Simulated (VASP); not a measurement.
Calculation: vdW-DF2, VASP's PBE PAW potentials (set 64) (plane waves; VASP).

The input files of a VASP run:

**INCAR**
```
AGGAC  =  0.0
ALGO  =  Normal
EDIFF  =  1E-7
ENCUT  =  520
GGA  =  ML
ISIF  =  2
ISMEAR  =  -5
LASPH  =  T
LCHARG  =  T
LMAXMIX  =  6
LORBIT  =  11
LREAL  =  F
LUSE_VDW  =  T
LWAVE  =  F
NEDOS  =  601
NELM  =  100
PREC  =  Accurate
SYSTEM  =  HgS
ZAB_VDW  =  -1.8867
```

**POSCAR**
```
HgS
1.0
  0.0000000000   3.0979145533   3.0979145533
  3.0979145533   0.0000000000   3.0979145533
  3.0979145533   3.0979145533   0.0000000000
Hg S
1 1
Cart
  0.0000000000   0.0000000000   0.0000000000
  1.5489572766   1.5489572766   1.5489572766
```

### KPOINTS
```
Automatic mesh
0
Gamma
11 11 11
0 0 0
```

POTCAR, in this order: Hg S (PBE.64 set). Program: vasp_std.

Question: What will the output report for the number of irreducible k-points (NKPTS), largest plane-wave count, number of space-group operations, FFT grid (NGX, NGY, NGZ)?

Answer: 
The number of irreducible k-points (NKPTS) comes out as 56, the largest plane-wave count comes out as 1639 and the number of space-group operations is 24. The FFT grid (NGX, NGY, NGZ) comes out as 36 × 36 × 36.

The compound is HgS in the zinc blende structure, metacinnabar; cinnabar is the stable form. It was relaxed first, which changed the volume by +19 %.
